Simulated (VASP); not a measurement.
Computed with PBEsol GGA, VASP's PBE PAW potentials (set 64) (plane waves; VASP 6.6.1).

VASP input:

**INCAR**
```
SYSTEM  =  FeSi2
PREC  =  Accurate; ENCUT  =  400; LREAL  =  .FALSE.
LASPH  =  .TRUE.; ICHARG  =  11
EDIFF  =  1E-7; NELM  =  100; ALGO  =  Normal
LMAXMIX  =  4
ISMEAR  =  0; SIGMA  =  0.05
GGA  =  PS
MAGMOM  =  0.1 -0.0 -0.0
ISPIN  =  2
LWAVE  =  .FALSE.; LCHARG  =  .FALSE.; LORBIT  =  11
```

File POSCAR:
```
FeSi2
1
    2.6769251054     0.0000000000     0.0000000000
    0.0000000000     2.6769251054     0.0000000000
    0.0000000000     0.0000000000     5.1082811676
Fe Si
1 2
Direct
  0.5000000000   0.5000000000   0.0000000000
  0.0000000000   0.0000000000   0.2720587509
  0.0000000000   0.0000000000   0.7279412491
```

File KPOINTS:
```
k-points along high-symmetry lines
10
Line-mode
Reciprocal
  0.000000   0.000000   0.000000 ! GAMMA
  0.000000   0.500000   0.000000 ! X

  0.000000   0.500000   0.000000 ! X
  0.500000   0.500000   0.000000 ! M

  0.500000   0.500000   0.000000 ! M
  0.000000   0.000000   0.000000 ! GAMMA

  0.000000   0.000000   0.000000 ! GAMMA
  0.000000   0.000000   0.500000 ! Z

  0.000000   0.000000   0.500000 ! Z
  0.000000   0.500000   0.500000 ! R

  0.000000   0.500000   0.500000 ! R
  0.500000   0.500000   0.500000 ! A

  0.500000   0.500000   0.500000 ! A
  0.000000   0.000000   0.500000 ! Z

  0.000000   0.500000   0.000000 ! X
  0.000000   0.500000   0.500000 ! R

  0.500000   0.500000   0.000000 ! M
  0.500000   0.500000   0.500000 ! A
```

POTCAR, in this order: Fe Si (PBE.64 set). Program: vasp_std. Read from the step before: CHGCAR.

The run wrote:

### OSZICAR
```
       N       E                     dE             d eps       ncg     rms          rms(c)
DAV:   1     0.527814218251E+02    0.52781E+02   -0.58105E+03  4320   0.106E+03
DAV:   2    -0.181918566708E+02   -0.70973E+02   -0.65057E+02  4388   0.220E+02
DAV:   3    -0.210900719576E+02   -0.28982E+01   -0.27849E+01  5672   0.490E+01
DAV:   4    -0.211636828307E+02   -0.73611E-01   -0.73320E-01  5308   0.745E+00
DAV:   5    -0.211657681380E+02   -0.20853E-02   -0.20839E-02  5688   0.125E+00
DAV:   6    -0.211658378217E+02   -0.69684E-04   -0.69678E-04  5524   0.204E-01
DAV:   7    -0.211658398034E+02   -0.19817E-05   -0.19800E-05  5712   0.339E-02
DAV:   8    -0.211658398984E+02   -0.94973E-07   -0.96242E-07  5116   0.659E-03
   1 F= -.21165840E+02 E0= -.21163781E+02  d E =-.411878E-02  mag=     0.0000
```

File OUTCAR:
```



 magnetization (x)

# of ion       s       p       d       tot
------------------------------------------
    1       -0.000   0.000   0.000   0.000
    2        0.000   0.000   0.000   0.000
    3        0.000   0.000   0.000   0.000
--------------------------------------------------
tot          0.000   0.000   0.000   0.000
```
(Selected blocks of OUTCAR.)

### OUTCAR
```
 val. band max:       10.1671949578   @ k =   0.0000   0.5000   0.0556

 cond. band min:      10.2040789922   @ k =   0.0000   0.2778   0.0000



 spin component 1

 k-point     1 :       0.0000    0.0000    0.0000
  band No.  band energies     occupation
      1      -3.9867      1.00000
      2       0.8300      1.00000
      3       1.9985      1.00000
      4       6.4270      1.00000
      5       8.3545      1.00000
      6       8.5257      1.00000
      7       8.5257      1.00000
      8       9.4197      1.00000
      9      14.6504      0.00000
     10      14.6504      0.00000
     11      16.6020      0.00000
     12      17.1802      0.00000

 k-point     2 :       0.0000    0.0556    0.0000
  band No.  band energies     occupation
      1      -3.9234      1.00000
      2       0.8743      1.00000
      3       2.0594      1.00000
      4       6.4271      1.00000
      5       8.3523      1.00000
      6       8.4691      1.00000
      7       8.5377      1.00000
      8       9.3613      1.00000
      9      13.9082      0.00000
     10      14.7394      0.00000
     11      16.6763      0.00000
     12      17.5570      0.00000

 k-point     3 :       0.0000    0.1111    0.0000
  band No.  band energies     occupation
      1      -3.7342      1.00000
      2       1.0059      1.00000
      3       2.2408      1.00000
      4       6.4108      1.00000
      5       8.3064      1.00000
      6       8.3329      1.00000
      7       8.5723      1.00000
      8       9.2017      1.00000
      9      12.6223      0.00000
     10      14.9941      0.00000
     11      16.5291      0.00000
     12      16.9254      0.00000

 k-point     4 :       0.0000    0.1667    0.0000
  band No.  band energies     occupation
      1      -3.4213      1.00000
      2       1.2202      1.00000
      3       2.5385      1.00000
      4       6.3167      1.00000
      5       8.0553      1.00000
...
```

This tetragonal phase (α-FeSi2) comes out as a metal: the ninth band is filled at some k-points and empty at others. The "val. band max" and "cond. band min" that VASP prints are therefore only sampled levels on either side of the Fermi level, and their difference is no band gap.

The density is held fixed in this step, so its total energy and stress have no physical meaning.

The structure comes from a measured FeSi2 entry (P4/mmm) of the Crystallography Open Database, whose conditions weren't checked. It was relaxed first.
